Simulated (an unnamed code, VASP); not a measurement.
**Ru8CO (Ru(0001)): VASP beside the unnamed code**

Aim: how closely do two programs agree when they are given the same cell, functional and k mesh? The structure shown is the end of the VASP relaxation below.

Program: the unnamed code. Level of theory: plane waves, with VASP 6.6.1 beside it; single point at PBE. Results are calculated unless marked as measured.

## (1) Set-up

The cell holds 20 atoms: 16 Ru, 2 C and 2 O. Cell: a = 5.433 Å, b = 5.433 Å, c = 21.412 Å, α = 90.0°, β = 90.0°, γ = 60.0°. It derives from Ru. As first built, before any earlier steps moved the atoms (in the runner's words): 2 CO over ontop sites of a 2 x 2 cell of Ru(0001). Vacuum lies along c.

## (2) VASP: relaxation, PBE

This run makes the geometry at which the two programs are then compared.

Lines of VASP's logs that name or quote its potential files are left out.

The input, INCAR:

```
SYSTEM = Ru8CO
PREC = Normal
ENCUT = 440
EDIFF = 1E-05
NELM = 120
ISMEAR = 1
SIGMA = 0.15
LREAL = Auto
ALGO = Fast
GGA = PE
NBANDS = 94
LASPH = .TRUE.
LORBIT = 11
LWAVE = .FALSE.
LCHARG = .FALSE.
KPAR = 4
NCORE = 2
IBRION = 2
NSW = 45
ISIF = 2
EDIFFG = -0.03
POTIM = 0.4
MAXMIX = 40
IDIPOL = 3
LDIPOL = .TRUE.
DIPOL = 0.5 0.5 0.552
```

The input, POSCAR:

```
Ru8CO
1.0
    5.4333338662      0.0000000000      0.0000000000
    2.7166669331      4.7054051554      0.0000000000
    0.0000000000      0.0000000000     21.4119355477
Ru C O
16 2 2
Selective dynamics
Direct
    0.8333333300      0.3333333300      0.3502719300  F F F
    0.3333333300      0.3333333300      0.3502719300  F F F
    0.8333333300      0.8333333300      0.3502719300  F F F
    0.3333333300      0.8333333300      0.3502719300  F F F
    0.0000000000      0.0000000000      0.4500906400  F F F
    0.5000000000      0.0000000000      0.4500906400  F F F
    0.0000000000      0.5000000000      0.4500906400  F F F
    0.5000000000      0.5000000000      0.4500906400  F F F
    0.8333333300      0.3333333300      0.5497022500  T T T
    0.3333333300      0.3333333300      0.5497022500  T T T
    0.8333333300      0.8333333300      0.5497022500  T T T
    0.3333333300      0.8333333300      0.5497022500  T T T
    0.0000000000      0.0000000000      0.6463087700  T T T
    0.5000000000      0.0000000000      0.6463087700  T T T
    0.0000000000      0.5000000000      0.6463087700  T T T
    0.5000000000      0.5000000000      0.6463087700  T T T
    0.0000000000      0.0000000000      0.7350443300  T T T
    0.5000000000      0.0000000000      0.7350443300  T T T
    0.0000000000      0.0000000000      0.7887526900  T T T
    0.5000000000      0.0000000000      0.7887526900  T T T
```

The input, KPOINTS:

```
Automatic mesh
0
Gamma
6 6 1
0 0 0
```

The projector-augmented-wave data sets are Ru, C and O (PBE family, release 64).

Run with:

```sh
$ mpirun -np 8 vasp_std
```

Numbers of over 12 decimals in the logs are rounded to 6 here.

Log:

```text
[banner, memory and clock lines left out]
running    8 mpi-ranks, on    1 nodes
 distrk:  each k-point on    2 cores,    4 groups
 distr:  one band on    2 cores,    1 groups

 POSCAR found type information on POSCAR RuC O
 POSCAR found :  3 types and      20 ions
 LDA part: xc-table for (Slater+PW92), standard interpolation
 POSCAR, INCAR and KPOINTS ok, starting setup
 FFT: planning ... GRIDC
 FFT: planning ... GRID_SOFT
 FFT: planning ... GRID
 WAVECAR not read
 entering main loop
       N       E                     dE             d eps       ncg     rms          rms(c)
DAV:   1     0.941198366853E+03    0.94120E+03   -0.60983E+04  2444   0.121E+03
DAV:   2    -0.845116919376E+02   -0.10257E+04   -0.95683E+03  2676   0.288E+02
DAV:   3    -0.180185419237E+03   -0.95674E+02   -0.91821E+02  3898   0.792E+01
DAV:   4    -0.185169328896E+03   -0.49839E+01   -0.48933E+01  3280   0.164E+01
DAV:   5    -0.185365996594E+03   -0.19667E+00   -0.19545E+00  3824   0.321E+00    0.483E+01
RMM:   6    -0.188188708705E+03   -0.28227E+01   -0.40627E+01  2503   0.200E+01    0.297E+01
RMM:   7    -0.391630288579E+03   -0.20344E+03   -0.19713E+02  3523   0.306E+01    0.739E+01
RMM:   8    -0.253371276948E+03    0.13826E+03   -0.56018E+01  2978   0.154E+01    0.501E+01
RMM:   9    -0.192333718568E+03    0.61038E+02   -0.26099E+01  2553   0.124E+01    0.302E+01
RMM:  10    -0.176735423535E+03    0.15598E+02   -0.26520E+01  2674   0.112E+01    0.173E+01
RMM:  11    -0.173048986985E+03    0.36864E+01   -0.80542E+00  2462   0.780E+00    0.856E+00
RMM:  12    -0.172793887541E+03    0.25510E+00   -0.18290E+00  2772   0.320E+00    0.655E+00
RMM:  13    -0.172812891550E+03   -0.19004E-01   -0.69486E-01  3195   0.155E+00    0.618E+00
RMM:  14    -0.172564849132E+03    0.24804E+00   -0.19107E-01  2650   0.100E+00    0.445E+00
[...]
RMM:  26    -0.172301731354E+03   -0.28148E-04   -0.68449E-05  2157   0.202E-02    0.212E-02
RMM:  27    -0.172301793447E+03   -0.62093E-04   -0.13901E-04  1986   0.205E-02    0.149E-02
RMM:  28    -0.172301822078E+03   -0.28630E-04   -0.12818E-05  1526   0.804E-03    0.854E-03
RMM:  29    -0.172301880835E+03   -0.58758E-04   -0.29212E-05  1634   0.101E-02    0.960E-03
RMM:  30    -0.172301900144E+03   -0.19309E-04   -0.57804E-06  1446   0.563E-03    0.415E-03
RMM:  31    -0.172301921114E+03   -0.20970E-04   -0.38885E-06  1246   0.451E-03    0.330E-03
RMM:  32    -0.172301936463E+03   -0.15349E-04   -0.14484E-06  1043   0.307E-03    0.198E-03
RMM:  33    -0.172301940959E+03   -0.44961E-05   -0.84121E-07   978   0.277E-03
   1 F= -.17230194E+03 E0= -.17230007E+03  d E =-.172302E+03
[... from here on, the cycles between the ionic steps are left out ...]
  29 F= -.17243635E+03 E0= -.17243623E+03  d E =-.200505E-02
  30 F= -.17243633E+03 E0= -.17243623E+03  d E =-.198563E-02
  31 F= -.17243668E+03 E0= -.17243661E+03  d E =-.357936E-03
  32 F= -.17243674E+03 E0= -.17243667E+03  d E =-.408612E-03
  33 F= -.17243680E+03 E0= -.17243675E+03  d E =-.473871E-03
  34 F= -.17243690E+03 E0= -.17243685E+03  d E =-.102744E-03
  35 F= -.17243710E+03 E0= -.17243707E+03  d E =-.301274E-03
  36 F= -.17243718E+03 E0= -.17243719E+03  d E =-.382377E-03
  37 F= -.17243722E+03 E0= -.17243721E+03  d E =-.415774E-03
  38 F= -.17243722E+03 E0= -.17243722E+03  d E =-.422979E-03
  39 F= -.17243722E+03 E0= -.17243722E+03  d E =-.422882E-03
  40 F= -.17243726E+03 E0= -.17243725E+03  d E =-.329039E-04
  41 F= -.17243736E+03 E0= -.17243735E+03  d E =-.138411E-03
 curvature:  -0.62 expect dE=-0.185E-03 dE for cont linesearch -0.590E-04
 ZBRENT: increasing intervall
 opt :   0.8490  next Energy=  -172.437504 (dE=-0.280E-03)
 bond charge predicted
       N       E                     dE             d eps       ncg     rms          rms(c)
DAV:   1    -0.172437507956E+03   -0.14691E-03   -0.32849E-02  2444   0.521E-01    0.414E-02
RMM:   2    -0.172437534368E+03   -0.26411E-04   -0.45959E-04  2455   0.753E-02    0.733E-03
RMM:   3    -0.172437545286E+03   -0.10919E-04   -0.12568E-04  2333   0.328E-02    0.438E-03
RMM:   4    -0.172437547731E+03   -0.24454E-05   -0.15479E-05  1427   0.114E-02
  42 F= -.17243755E+03 E0= -.17243752E+03  d E =-.324168E-03
 curvature:  -1.49 expect dE=-0.317E-03 dE for cont linesearch -0.826E-04
 trial: gam=-0.13949 g(F)=  0.213E-03 g(S)=  0.000E+00 ort = 0.238E-03 (trialstep = 0.238E+00)
 search vector abs. value=  0.166E-03
 reached required accuracy - stopping structural energy minimisation
```

From OUTCAR (step 2):

```text
ion  position               nearest neighbor table
   1  0.833  0.333  0.350-   8 2.65   5 2.65   7 2.65   2 2.72   2 2.72   3 2.72   4 2.72   3 2.72
                             4 2.72
   2  0.333  0.333  0.350-   7 2.65   6 2.65   8 2.65   1 2.72   1 2.72   3 2.72   4 2.72   4 2.72
                             3 2.72
   3  0.833  0.833  0.350-   6 2.65   7 2.65   5 2.65   4 2.72   4 2.72   1 2.72   2 2.72   2 2.72
                             1 2.72
   4  0.333  0.833  0.350-   5 2.65   8 2.65   6 2.65   3 2.72   3 2.72   1 2.72   2 2.72   1 2.72
                             2 2.72
   5  0.000  0.000  0.450-  12 2.65   9 2.65  11 2.65   4 2.65   1 2.65   3 2.65   6 2.72   6 2.72
                             7 2.72   8 2.72   7 2.72   8 2.72
   6  0.500  0.000  0.450-  11 2.65  10 2.65  12 2.65   3 2.65   2 2.65   4 2.65   5 2.72   5 2.72
                             7 2.72   8 2.72   8 2.72   7 2.72
   7  0.000  0.500  0.450-  10 2.65  11 2.65   9 2.65   2 2.65   3 2.65   1 2.65   8 2.72   8 2.72
                             5 2.72   6 2.72   6 2.72   5 2.72
   8  0.500  0.500  0.450-   9 2.65  12 2.65  10 2.65   1 2.65   4 2.65   2 2.65   7 2.72   7 2.72
                             5 2.72   6 2.72   5 2.72   6 2.72
   9  0.833  0.333  0.550-  16 2.60  13 2.60  15 2.60   8 2.65   5 2.65   7 2.65  10 2.72  10 2.72
                            11 2.72  12 2.72  11 2.72  12 2.72
  10  0.333  0.333  0.550-  15 2.60  14 2.60  16 2.60   7 2.65   6 2.65   8 2.65   9 2.72   9 2.72
                            11 2.72  12 2.72  12 2.72  11 2.72
  11  0.833  0.833  0.550-  14 2.60  15 2.60  13 2.60   6 2.65   7 2.65   5 2.65  12 2.72  12 2.72
                             9 2.72  10 2.72  10 2.72   9 2.72
  12  0.333  0.833  0.550-  13 2.60  16 2.60  14 2.60   5 2.65   8 2.65   6 2.65  11 2.72  11 2.72
                             9 2.72  10 2.72   9 2.72  10 2.72
  13  0.000  0.000  0.646-  17 1.90  12 2.60   9 2.60  11 2.60  14 2.72  14 2.72  15 2.72  16 2.72
                            15 2.72  16 2.72
  14  0.500  0.000  0.646-  18 1.90  11 2.60  10 2.60  12 2.60  13 2.72  13 2.72  15 2.72  16 2.72
                            16 2.72  15 2.72
  15  0.000  0.500  0.646-  10 2.60  11 2.60   9 2.60  16 2.72  16 2.72  13 2.72  14 2.72  14 2.72
                            13 2.72
  16  0.500  0.500  0.646-   9 2.60  12 2.60  10 2.60  15 2.72  15 2.72  13 2.72  14 2.72  13 2.72
                            14 2.72
  17  0.000  0.000  0.735-  19 1.15  13 1.90
  18  0.500  0.000  0.735-  20 1.15  14 1.90
  19  0.000  0.000  0.789-  17 1.15
  20  0.500  0.000  0.789-  18 1.15

  LATTYP: Found a hexagonal cell.
 ALAT       =     5.4333338662
 C/A-ratio  =     3.9408466468

 Subroutine GETGRP returns: Found  2 space group operations
 (whereof  2 operations were pure point group operations)

The static configuration has the point symmetry C_1h.

 Found     13 irreducible k-points:

   k-points           NKPTS =     13   k-points in BZ     NKDIM =     13   number of bands    NBANDS=     94

   dimension x,y,z NGX =    28 NGY =   28 NGZ =  112
   dimension x,y,z NGXF=    56 NGYF=   56 NGZF=  224

   ENCUT  =  440.0 eV  32.34 Ry    5.69 a.u.   9.29  9.29 36.62*2*pi/ulx,y,z

   NELECT =     148.0000    total number of electrons

 k-points in reciprocal lattice and weights: Automatic mesh
   0.00000000  0.00000000  0.00000000       0.028
   0.16666667  0.00000000  0.00000000       0.111
   0.00000000  0.16666667  0.00000000       0.056
   0.33333333  0.00000000  0.00000000       0.111
   0.00000000  0.33333333  0.00000000       0.056
   0.50000000  0.00000000  0.00000000       0.056
   0.00000000  0.50000000  0.00000000       0.028
   0.33333333  0.16666667  0.00000000       0.056
   0.16666667  0.33333333  0.00000000       0.111
   0.50000000  0.16666667  0.00000000       0.111
   0.33333333  0.50000000  0.00000000       0.111
  -0.16666667  0.33333333  0.00000000       0.111
  -0.33333333  0.33333333  0.00000000       0.056

 dipolmoment           0.000000      0.000000      0.161443 electrons x Angstroem

 average (electrostatic) potential at core
       1 -65.9688       2 -65.9688       3 -65.9684       4 -65.9684       5 -66.4422
       6 -66.4422       7 -66.5261       8 -66.5261       9 -66.4546      10 -66.4546
      11 -66.4100      12 -66.4100      13 -66.1541      14 -66.1541      15 -66.0535
      16 -66.0535      17 -54.4691      18 -54.4691      19 -75.1181      20 -75.1181

 E-fermi :   2.2577

 k-point     1 :       0.0000    0.0000    0.0000
  band No.  band energies     occupation
    ...
     63       1.8601      2.00115
     64       1.9530      2.01444
     65       2.0754      2.07089
     66       2.1529      1.91887
     67       2.1772      1.77918
     68       2.3863     -0.00645
     69       2.4175     -0.06127
     70       2.4192     -0.06272
     71       2.4604     -0.06679
     72       2.9598     -0.00000
    ...

 k-point     2 :       0.1667    0.0000    0.0000
  band No.  band energies     occupation
    ...
     66       1.9429      2.01147
     67       2.0413      2.06021
     68       2.1697      1.82796
     69       2.1982      1.61696
     70       2.2982      0.56164
     71       2.3188      0.36991
     72       2.4196     -0.06301
     73       2.7256     -0.00009
     74       2.7482     -0.00004
     75       2.9044     -0.00000
    ...

 k-point     3 :       0.0000    0.1667    0.0000
  band No.  band energies     occupation
    ...
     66       1.7961      2.00012
     67       2.0812      2.07016
     68       2.1325      1.99688
     69       2.2141      1.46975
     70       2.2658      0.90880
     71       2.3540      0.12420
     72       2.4331     -0.06988
     73       2.6820     -0.00047
     74       2.8217     -0.00000
     75       2.8744     -0.00000
    ...

  Total       -7.4100547    -11.4077082     -5.2587956      0.0000000     -0.3582139      0.0000000
  in kB      -21.6876579    -33.3879415    -15.3913789      0.0000000     -1.0484161      0.0000000
  external PRESSURE =     -23.4889928 kB  Pullay stress =       0.0000000 kB

  energy-cutoff  :      440.00
  volume of cell :      547.42
      direct lattice vectors                 reciprocal lattice vectors
     5.433333866  0.000000000  0.000000000     0.184049062 -0.106260775  0.000000000
     2.716666933  4.705405155  0.000000000     0.000000000  0.212521551  0.000000000
     0.000000000  0.000000000 21.411935548     0.000000000  0.000000000  0.046702924

 POSITION                                       TOTAL-FORCE (eV/Angst)
 -----------------------------------------------------------------------------------
      5.43333      1.56847      7.50000         0.000000      0.056922      0.759648
      2.71667      1.56847      7.50000         0.000000      0.056922      0.759648
      6.79167      3.92117      7.50000         0.000000     -0.060037      0.508016
      4.07500      3.92117      7.50000         0.000000     -0.060037      0.508016
      0.00000      0.00000      9.63731         0.000000      0.019507     -0.480743
      2.71667      0.00000      9.63731         0.000000      0.019507     -0.480743
      1.35833      2.35270      9.63731         0.000000      0.021019     -0.802674
      4.07500      2.35270      9.63731         0.000000      0.021019     -0.802674
      5.43333      1.56568     11.75103        -0.000000      0.027428     -0.001282
      2.71667      1.56568     11.75103        -0.000000      0.027428     -0.001282
      6.79167      3.89548     11.75987        -0.000000     -0.017534      0.005406
      4.07500      3.89548     11.75987        -0.000000     -0.017534      0.005406
      2.71667      4.67536     13.92575        -0.000000     -0.017446     -0.004506
      5.43333      4.67536     13.92575        -0.000000     -0.017446     -0.004506
      1.35833      2.32626     13.82426        -0.000000     -0.009814     -0.019562
      4.07500      2.32626     13.82426        -0.000000     -0.009814     -0.019562
      2.71667      4.69137     15.81728        -0.000000     -0.013508      0.018840
      5.43333      4.69137     15.81728        -0.000000     -0.013508      0.018840
      2.71667      4.70289     16.98036        -0.000000     -0.006537      0.016857
      5.43333      4.70289     16.98036        -0.000000     -0.006537      0.016857
 -----------------------------------------------------------------------------------
    total drift:                               -0.000011     -0.018328      0.088493

  FREE ENERGIE OF THE ION-ELECTRON SYSTEM (eV)
  ---------------------------------------------------
  free  energy   TOTEN  =      -172.4375477315 eV

  energy  without entropy=     -172.4374687931  energy(sigma->0) =     -172.43752142

 reached required accuracy - stopping structural energy minimisation

 vacuum level on the upper side and lower side of the slab         8.276         7.128

 total charge
# of ion       s       p       d       tot
------------------------------------------
    1        0.596   0.579   6.512   7.688
    2        0.596   0.579   6.512   7.688
    3        0.595   0.579   6.511   7.685
    4        0.595   0.579   6.511   7.685
    5        0.631   0.809   6.570   8.010
    6        0.631   0.809   6.570   8.010
    7        0.634   0.818   6.561   8.014
    8        0.634   0.818   6.561   8.014
    9        0.639   0.830   6.591   8.061
   10        0.639   0.830   6.591   8.061
   11        0.636   0.822   6.588   8.046
   12        0.636   0.822   6.588   8.046
   13        0.640   0.884   6.684   8.208
   14        0.640   0.884   6.684   8.208
   15        0.600   0.600   6.550   7.750
   16        0.600   0.600   6.550   7.750
   17        0.964   1.572   0.000   2.535
   18        0.964   1.572   0.000   2.535
   19        1.629   3.531   0.000   5.160
   20        1.629   3.531   0.000   5.160
--------------------------------------------------
tot         15.130  22.051 105.135 142.316

[... 3 further parts left out ...]
```

CONTCAR:

```
Ru8CO
   1.00000000000000
     5.4333338661999999    0.0000000000000000    0.0000000000000000
     2.7166669331000000    4.7054051554000003    0.0000000000000000
     0.0000000000000000    0.0000000000000000   21.4119355477000006
  Ru              C               O
    16     2     2
Selective dynamics
Direct
     0.8333333300000021    0.3333333300000021    0.3502719299999981   F   F   F
     0.3333333300000021    0.3333333300000021    0.3502719299999981   F   F   F
     0.8333333300000021    0.8333333300000021    0.3502719299999981   F   F   F
     0.3333333300000021    0.8333333300000021    0.3502719299999981   F   F   F
     0.0000000000000000    0.0000000000000000    0.4500906399999991   F   F   F
     0.5000000000000000    0.0000000000000000    0.4500906399999991   F   F   F
     0.0000000000000000    0.5000000000000000    0.4500906399999991   F   F   F
     0.5000000000000000    0.5000000000000000    0.4500906399999991   F   F   F
     0.8336301458462468    0.3327396983075129    0.5488076370989594   T   T   T
     0.3336301458462468    0.3327396983075129    0.5488076370989594   T   T   T
     0.8360627708032594    0.8278744483934879    0.5492203424142139   T   T   T
     0.3360627708032592    0.8278744483934879    0.5492203424142139   T   T   T
     0.0031929256792262    0.9936141486415474    0.6503733623166205   T   T   T
     0.5031929256792258    0.9936141486415474    0.6503733623166205   T   T   T
     0.0028094102144822    0.4943811795710353    0.6456335171434311   T   T   T
     0.5028094102144821    0.4943811795710353    0.6456335171434311   T   T   T
     0.0014917239635201    0.9970165520729596    0.7387131216327553   T   T   T
     0.5014917239635198    0.9970165520729596    0.7387131216327553   T   T   T
     0.0002670180648455    0.9994659638703085    0.7930323861113486   T   T   T
     0.5002670180648457    0.9994659638703085    0.7930323861113486   T   T   T
```

This run has no spin polarisation, so a moment on Ru, if there is one, isn't seen. The run keeps the 2 symmetry operations of its start, so it cannot find a distortion of lower symmetry.

(Continued in part 2 of 2.)

[Lines on the potential files, build, host, timing and source positions are cut from VASP's logs without a mark.]

[Logs are printed without paths, hosts, clocks, repeated set-up lines and the standing remarks that a program may print on its own settings, such as how far it seeks lower states.]

[Hosts, paths, dates, database ids (printed as entryN), source tags and the programs' standing remarks are cut or masked in the printed files.]
